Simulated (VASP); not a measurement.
# LaSi2 in VASP: notebook

The runs below take LaSi2 through single point, with PBEsol.

Program: VASP 6.6.1. These are calculated values, not measurements. Logs are shortened: lines on timing, memory, paths and dates and some standing lists are left out, and cuts for length are marked.

### Step 1. The cell of the first run

The structure is tetragonal, space group I4/mmm (No. 139). The conventional cell has a = 3.349 Å, b = 3.349 Å, c = 10.448 Å, α = 90.00°, β = 90.00°, γ = 90.00°. Within 4.0 Å of La (site symmetry 4/mmm) lie 10 Si at 3.05 to 3.21 Å and 4 La at 3.35 Å. Si (site symmetry 4mm) has 4 Si at 2.53 Å and 5 La at 3.05 to 3.21 Å within 3.3 Å.

### Step 2. Single point, PBEsol (volume scaled by 0.960)

Contents of INCAR:

```
SYSTEM = LaSi2
PREC = Accurate ; ENCUT = 520
EDIFF = 1E-7 ; ISMEAR = 0
SIGMA = 0.05 ; LREAL = .FALSE.
LASPH = .TRUE. ; NELM = 80
ALGO = Normal ; ISIF = 2
LWAVE = .FALSE. ; LCHARG = .FALSE.
GGA = PS ; NBANDS = 16
```

Contents of KPOINTS:

```
regular mesh
0
G
  12 12 12
  0 0 0
```

Contents of POSCAR:

```
LaSi2
1.0
   -1.6746786600      1.6746786600      5.2238383796
    1.6746786600     -1.6746786600      5.2238383796
    1.6746786600      1.6746786600     -5.2238383796
La Si
1 2
Direct
    0.0000000000      0.0000000000      0.0000000000
    0.2923306187      0.2923306187      0.0000000000
    0.7076693813      0.7076693813      0.0000000000
```

Potentials or basis: VASP PAW PBE potentials, release 64 (La, Si).

Command:

```sh
cat potpaw_PBE.64/La/POTCAR potpaw_PBE.64/Si/POTCAR > POTCAR
mpirun -np 1 vasp_std > vasp.out
```

OUTCAR:

```text
SYSTEM = LaSi2
   PREC = Accurate
   ENCUT = 520
   EDIFF = 1E-7
   ISMEAR = 0
   LREAL = .FALSE.
   LASPH = .TRUE.
   NELM = 80
   ISIF = 2
   GGA = PS

 ion  position               nearest neighbor table
   1  0.000  0.000  0.000-   2 3.05   3 3.05   2 3.21   3 3.21   3 3.21   3 3.21   3 3.21   2 3.21
                             2 3.21   2 3.21
   2  0.292  0.292  0.000-   3 2.53   3 2.53   3 2.53   3 2.53   1 3.05   1 3.21   1 3.21   1 3.21
                             1 3.21
   3  0.708  0.708  0.000-   2 2.53   2 2.53   2 2.53   2 2.53   1 3.05   1 3.21   1 3.21   1 3.21
                             1 3.21

  LATTYP: Found a body centered tetragonal cell.
 ALAT       =     3.3493573200
 C/A-ratio  =     3.1193079033

  Lattice vectors:

 A1 = (  -1.6746786600,   1.6746786600,   5.2238383796)
 A2 = (   1.6746786600,  -1.6746786600,   5.2238383796)
 A3 = (   1.6746786600,   1.6746786600,  -5.2238383796)

Analysis of symmetry for initial positions (statically):
=====================================================================
 Subroutine PRICEL returns:
 Original cell was already a primitive cell.

 Routine SETGRP: Setting up the symmetry group for a
 body centered tetragonal supercell.

 Subroutine GETGRP returns: Found 16 space group operations
 (whereof 16 operations were pure point group operations)
 out of a pool of 16 trial point group operations.

The static configuration has the point symmetry D_4h.

Analysis of symmetry for dynamics (positions and initial velocities):
=====================================================================
 Subroutine PRICEL returns:
 Original cell was already a primitive cell.

 Routine SETGRP: Setting up the symmetry group for a
 body centered tetragonal supercell.

 Subroutine GETGRP returns: Found 16 space group operations
 (whereof 16 operations were pure point group operations)
 out of a pool of 16 trial point group operations.

The dynamic configuration has the point symmetry D_4h.

 Subroutine INISYM returns: Found 16 space group operations
 (whereof 16 operations are pure point group operations),
 and found     1 'primitive' translations

----------------------------------------------------------------------------------------

                                     Primitive cell

  volume of cell :      58.6020

  direct lattice vectors                    reciprocal lattice vectors
    -1.674678660  1.674678660  5.223838380     0.000000000  0.298564741  0.095715059
     1.674678660 -1.674678660  5.223838380     0.298564741  0.000000000  0.095715059
     1.674678660  1.674678660 -5.223838380     0.298564741  0.298564741  0.000000000

  length of vectors
     5.735641607  5.735641607  5.735641607     0.313531939  0.313531939  0.422234306

  position of ions in fractional coordinates (direct lattice)
     0.000000000  0.000000000  0.000000000
     0.292330619  0.292330619  0.000000000
     0.707669381  0.707669381  0.000000000

  ion indices of the primitive-cell ions
   primitive index   ion index
                 1           1
                 2           2
                 3           3

----------------------------------------------------------------------------------------

 KPOINTS: regular mesh

Automatic generation of k-mesh.
 Grid dimensions read from file:
 generate k-points for:   12   12   12

 Generating k-lattice:

  Cartesian coordinates                     Fractional coordinates (reciprocal lattice)
     0.000000000  0.024880395  0.007976255     0.083333333 -0.000000000  0.000000000
     0.024880395  0.000000000  0.007976255    -0.000000000  0.083333333  0.000000000
     0.024880395  0.024880395  0.000000000     0.000000000  0.000000000  0.083333333

  Length of vectors
     0.026127662  0.026127662  0.035186192

  Shift w.r.t. Gamma in fractional coordinates (k-lattice)
     0.000000000  0.000000000  0.000000000

 Subroutine IBZKPT returns following result:
 ===========================================

 Found    163 irreducible k-points:

 Following reciprocal coordinates:
            Coordinates               Weight
  0.000000  0.000000  0.000000      1.000000
  0.083333  0.000000 -0.000000      8.000000
  0.166667  0.000000 -0.000000      8.000000
  0.250000  0.000000  0.000000      8.000000
  0.333333  0.000000 -0.000000      8.000000
  0.416667  0.000000  0.000000      8.000000
[... 16 lines left out ...]
  0.500000  0.166667 -0.000000     16.000000
 -0.416667  0.166667 -0.000000     16.000000
 [... further k-points ...]
   k-points           NKPTS =    163   k-points in BZ     NKDIM =    163   number of bands    NBANDS=     16
   number of dos      NEDOS =    301   number of ions     NIONS =      3
   total plane-waves  NPLWV = 110592
   dimension x,y,z NGX =    48 NGY =   48 NGZ =   48
   dimension x,y,z NGXF=    96 NGYF=   96 NGZF=   96
   ions per type =               1   2
   NGX,Y,Z   is equivalent  to a cutoff of  13.91, 13.91, 13.91 a.u.
   NGXF,Y,Z  is equivalent  to a cutoff of  27.83, 27.83, 27.83 a.u.
 SYSTEM =  LaSi2
   PREC   = accura    normal or accurate (medium, high low for compatibility)
   ISTART =      0    job   : 0-new  1-cont  2-samecut
   ICHARG =      2    charge: 1-file 2-atom 10-const
   ISPIN  =      1    spin polarized calculation?
   LNONCOLLINEAR =      F non collinear calculations
   LSORBIT =      F    spin-orbit coupling
   LASPH  =      T    aspherical Exc in radial PAW
   ENCUT  =  520.0 eV  38.22 Ry    6.18 a.u.  10.66 10.66 10.66*2*pi/ulx,y,z
   NELM   =     80;   NELMIN=  2; NELMDL= -5     # of ELM steps
   EDIFF  = 0.1E-06   stopping-criterion for ELM
   LREAL  =      F    real-space projection
   EDIFFG = 0.1E-05   stopping-criterion for IOM
   NSW    =      0    number of steps for IOM
   IBRION =     -1    ionic relax: 0-MD 1-quasi-New 2-CG
   NFREE  =      0    steps in history (QN), initial steepest desc. (CG)
   ISIF   =      2    stress and relaxation
   ISYM   =      2    0-nonsym 1-usesym 2-fastsym
   POTIM  = 0.5000    time-step for ionic-motion
   TEBEG  =    0.0;   TEEND  =   0.0 temperature during run
   PSTRESS=    0.0 pullay stress
   NELECT =      19.0000    total number of electrons
   NUPDOWN=      -1.0000    fix difference up-down
   EMIN   =  10.00;   EMAX   =-10.00  energy-range for DOS
   EFERMI =   0.00;   METHOD = LEGACY
   ISMEAR =     0;   SIGMA  =   0.05  broadening in eV -4-tet -1-fermi 0-gaus
   EFERMI_NEDOS =   21; number of points for ismear=-14 and -15
   IALGO  =     38    algorithm
   IMIX   =      4    mixing-type and parameters
     AMIX     =   0.40;   BMIX     =  1.00
     AMIX_MAG =   1.60;   BMIX_MAG =  1.00
  volume/ion in A,a.u.               =      19.53       131.82
  Fermi-wavevector in a.u.,A,eV,Ry     =   1.124661  2.125302 17.209510  1.264863
  Thomas-Fermi vector in A             =   2.261334
   LORBIT       =      0    0 simple, 1 ext, 2 COOP (PROOUT), +10 PAW based schemes
   GGA     = PS    functional components
   LHFCALC =     F    Hartree Fock is set to
   AEXX    =    0.0000 exact exchange contribution
   IVDW    =     0    specifies the selected vdW correction
   LEPSILON=     F    determine dielectric tensor
   LRPA    =     F    only Hartree local field effects (RPA)
 non-spin polarized calculation
 Gauss-broadening in eV      SIGMA  =   0.05
  energy-cutoff  :      520.00
  volume of cell :       58.60
 maximum number of plane-waves:      1592
 NGX is ok and might be reduce to    48
   NGX = 21   NGY = 21   NGZ = 21

 number of electron      19.0000000 magnetization

 Free energy of the ion-electron system (eV)
  ---------------------------------------------------
  ext. energy  EPLUGINS =         0.00000000
  ---------------------------------------------------
  free energy    TOTEN  =       -18.02548739 eV

  energy without entropy =      -18.02203961  energy(sigma->0) =      -18.02376350

 E-fermi :   9.7792     XC(G=0): -10.9310

 val. band max:        9.7773720642   @ k =  -0.1667   0.0833   0.0000
 cond. band min:       9.7805897567   @ k =  -0.1667   0.4167   0.0833
 fundamental gap:      0.0032176925
 Fermi energy:         9.7791848709

 k-point     1 :       0.0000    0.0000    0.0000
  band No.  band energies     occupation
      1     -22.6383      2.00000
      2      -6.6599      2.00000
      3      -5.5076      2.00000
      4      -5.5076      2.00000
      5      -2.0164      2.00000
      6       6.1152      2.00000
[... 8 lines left out ...]
     15      12.5618      0.00000
     16      12.5618      0.00000

 k-point     2 :       0.0833    0.0000   -0.0000
  band No.  band energies     occupation
      1     -22.6231      2.00000
      2      -6.6434      2.00000
      3      -5.6690      2.00000
      4      -5.4943      2.00000
      5      -1.8942      2.00000
      6       5.8689      2.00000
[... 8 lines left out ...]
     15      12.4962      0.00000
     16      12.5680      0.00000

 k-point     3 :       0.1667    0.0000   -0.0000
  band No.  band energies     occupation
      1     -22.5811      2.00000
      2      -6.5970      2.00000
      3      -6.0781      2.00000
      4      -5.4575      2.00000
      5      -1.5515      2.00000
      6       5.2022      2.00000
[... 8 lines left out ...]
     15      12.3903      0.00000
     16      12.5727      0.00000

 k-point     4 :       0.2500    0.0000    0.0000
  band No.  band energies     occupation
      1     -22.5228      2.00000
      2      -6.5947      2.00000
      3      -6.5158      2.00000
      4      -5.4066      2.00000
      5      -1.0315      2.00000
      6       4.2437      2.00000
[... 8 lines left out ...]
     15      12.4763      0.00000
     16      12.5474      0.00000

 k-point     5 :       0.3333    0.0000   -0.0000
  band No.  band energies     occupation
      1     -22.4632      2.00000
      2      -7.0438      2.00000
      3      -6.4502      2.00000
      4      -5.3548      2.00000
      5      -0.3757      2.00000
      6       3.2305      2.00000
[... 8 lines left out ...]
     15      12.5233      0.00000
     16      12.6159      0.00000

 k-point     6 :       0.4167    0.0000    0.0000
  band No.  band energies     occupation
      1     -22.4187      2.00000
      2      -7.3567      2.00000
      3      -6.3917      2.00000
      4      -5.3164      2.00000
      5       0.3613      2.00000
      6       2.2935      2.00000
[... 8 lines left out ...]
     15      12.5225      0.00000
     16      12.7521      0.00000
[... 267 lines left out ...]
 k-point    21 :       0.3333    0.1667    0.0000
  band No.  band energies     occupation
      1     -22.4078      2.00000
      2      -6.9616      2.00000
      3      -6.4038      2.00000
      4      -5.8753      2.00000
      5       0.0759      2.00000
      6       3.6541      2.00000
[... 8 lines left out ...]
     15      12.5249      0.00000
     16      12.7139      0.00000

 k-point    22 :       0.4167    0.1667    0.0000
  band No.  band energies     occupation
      1     -22.3640      2.00000
      2      -7.2697      2.00000
      3      -6.3322      2.00000
      4      -5.8265      2.00000
      5       0.7552      2.00000
      6       2.6486      2.00000
[... 8 lines left out ...]
     15      12.4924      0.00000
     16      12.7616      0.00000

 k-point    23 :       0.5000    0.1667   -0.0000
  band No.  band energies     occupation
      1     -22.3478      2.00000
      2      -7.3794      2.00000
      3      -6.2936      2.00000
      4      -5.8084      2.00000
      5       1.2998      2.00000
      6       1.8930      2.00000
[... 8 lines left out ...]
     15      12.4718      0.00000
     16      12.7963      0.00000

 k-point    24 :      -0.4167    0.1667   -0.0000
  band No.  band energies     occupation
      1     -22.3642      2.00000
      2      -7.2709      2.00000
      3      -6.3004      2.00000
      4      -5.8266      2.00000
      5       0.6499      2.00000
      6       2.5046      2.00000
[... 8 lines left out ...]
     15      12.4458      0.00000
     16      12.7237      0.00000

 [... further k-points ...]

------------------------ aborting loop because EDIFF is reached ----------------------------------------

  FORCE on cell =-STRESS in cart. coord.  units (eV):
  Direction    XX          YY          ZZ          XY          YZ          ZX
  --------------------------------------------------------------------------------------
  -------------------------------------------------------------------------------------
  Total        1.3515651      1.3515651      1.3320765      0.0000000      0.0000000     -0.0000000
  in kB       36.9517362     36.9517362     36.4189185      0.0000000      0.0000000     -0.0000000
  external PRESSURE =      36.7741303 kB  Pullay stress =       0.0000000 kB

 VOLUME and BASIS-vectors are now :
 -----------------------------------------------------------------------------
  energy-cutoff  :      520.00
  volume of cell :       58.60
      direct lattice vectors                 reciprocal lattice vectors
    -1.674678660  1.674678660  5.223838380     0.000000000  0.298564741  0.095715059
     1.674678660 -1.674678660  5.223838380     0.298564741  0.000000000  0.095715059
     1.674678660  1.674678660 -5.223838380     0.298564741  0.298564741  0.000000000

 POSITION                                       TOTAL-FORCE (eV/Angst)
 -----------------------------------------------------------------------------------
      0.00000      0.00000      0.00000        -0.000000     -0.000000     -0.000000
      0.00000      0.00000      3.05418         0.000000      0.000000      0.011568
      0.00000      0.00000      7.39350         0.000000      0.000000     -0.011568
 -----------------------------------------------------------------------------------
    total drift:                                0.000000      0.000000     -0.000000

  FREE ENERGIE OF THE ION-ELECTRON SYSTEM (eV)
  ---------------------------------------------------
  free  energy   TOTEN  =       -18.0254873947 eV

  energy  without entropy=      -18.0220396058  energy(sigma->0) =      -18.02376350
```

Wall time 7.8 min (1 thread of Intel Xeon 6975P-C, shared host); peak memory 0.46 GiB.

Results:

```yaml
Free_energy: -18.0255 eV
Pressure: 3.7 GPa
Largest_force: 0.012 eV/Å
```

Forces on the atoms (eV/Å):
```
La   0.000  0.000  0.000
Si   0.000  0.000  0.012
Si   0.000  0.000 -0.012
```

Caveat: the PAW data sets were made with another functional, which shifts forces and pressure a little; spin-orbit coupling is left out, which moves the levels of the heavy elements.

### Step 3. Single point, PBEsol (volume scaled by 0.980)

Contents of INCAR:

```
SYSTEM = LaSi2
PREC = Accurate
ENCUT = 520
EDIFF = 1E-7
ISMEAR = 0
SIGMA = 0.05
LREAL = .FALSE.
LASPH = .TRUE.
NELM = 80
ALGO = Normal
ISIF = 2
LWAVE = .FALSE.
LCHARG = .FALSE.
GGA = PS
NBANDS = 16
```

Contents of KPOINTS:

```
Automatic mesh
0
G
  12 12 12
  0 0 0
```

Contents of POSCAR:

```
LaSi2
1.0
   -1.6881050384      1.6881050384      5.2481787060
    1.6881050384     -1.6881050384      5.2481787060
    1.6881050384      1.6881050384     -5.2481787060
La Si
1 2
Direct
    0.0000000000      0.0000000000      0.0000000000
    0.2918738671      0.2918738671      0.0000000000
    0.7081261329      0.7081261329      0.0000000000
```

Potentials or basis: VASP PAW PBE potentials, release 64 (La, Si).

Command:

```sh
cat potpaw_PBE.64/La/POTCAR potpaw_PBE.64/Si/POTCAR > POTCAR
mpirun -np 1 vasp_std > vasp.out
```

OUTCAR:

```text
SYSTEM = LaSi2
   PREC = Accurate
   ENCUT = 520
   EDIFF = 1E-7
   ISMEAR = 0
   LREAL = .FALSE.
   LASPH = .TRUE.
   NELM = 80
   ISIF = 2
   GGA = PS

 ion  position               nearest neighbor table
   1  0.000  0.000  0.000-   2 3.06   3 3.06   3 3.24   2 3.24   3 3.24   3 3.24   3 3.24   2 3.24
                             2 3.24   2 3.24
   2  0.292  0.292  0.000-   3 2.54   3 2.54   3 2.54   3 2.54   1 3.06   1 3.24   1 3.24   1 3.24
                             1 3.24
   3  0.708  0.708  0.000-   2 2.54   2 2.54   2 2.54   2 2.54   1 3.06   1 3.24   1 3.24   1 3.24
                             1 3.24

  LATTYP: Found a body centered tetragonal cell.
[... 655 lines left out ...]
  --------------------------------------------------------------------------------------
  -------------------------------------------------------------------------------------
  Total        0.6793582      0.6793582      0.6510315      0.0000000     -0.0000000     -0.0000000
  in kB       18.1945736     18.1945736     17.4359277      0.0000000     -0.0000000     -0.0000000
  external PRESSURE =      17.9416916 kB  Pullay stress =       0.0000000 kB

 VOLUME and BASIS-vectors are now :
 -----------------------------------------------------------------------------
  energy-cutoff  :      520.00
  volume of cell :       59.82
      direct lattice vectors                 reciprocal lattice vectors
    -1.688105038  1.688105038  5.248178706     0.000000000  0.296190100  0.095271146
     1.688105038 -1.688105038  5.248178706     0.296190100  0.000000000  0.095271146
     1.688105038  1.688105038 -5.248178706     0.296190100  0.296190100  0.000000000

 POSITION                                       TOTAL-FORCE (eV/Angst)
 -----------------------------------------------------------------------------------
      0.00000      0.00000      0.00000        -0.000000     -0.000000     -0.000000
      0.00000      0.00000      3.06361        -0.000000     -0.000000      0.010194
      0.00000      0.00000      7.43274         0.000000      0.000000     -0.010194
 -----------------------------------------------------------------------------------
    total drift:                                0.000000     -0.000000      0.000000

  FREE ENERGIE OF THE ION-ELECTRON SYSTEM (eV)
  ---------------------------------------------------
  free  energy   TOTEN  =       -18.0462659374 eV

  energy  without entropy=      -18.0429893163  energy(sigma->0) =      -18.04462763
```

It took 7.4 min on 1 thread of Intel Xeon 6975P-C, shared host; peak memory 0.47 GiB.

Results:

```
Free energy   : -18.0463 eV
Pressure      : 1.8 GPa
Largest force : 0.010 eV/Å
```

Forces on the atoms (eV/Å):
```
La   0.000  0.000  0.000
Si   0.000  0.000  0.010
Si   0.000  0.000 -0.010
```

Caveat: the PAW data sets were made with another functional, which shifts forces and pressure a little; spin-orbit coupling is left out, which moves the levels of the heavy elements.

[end of part 1 of 2]
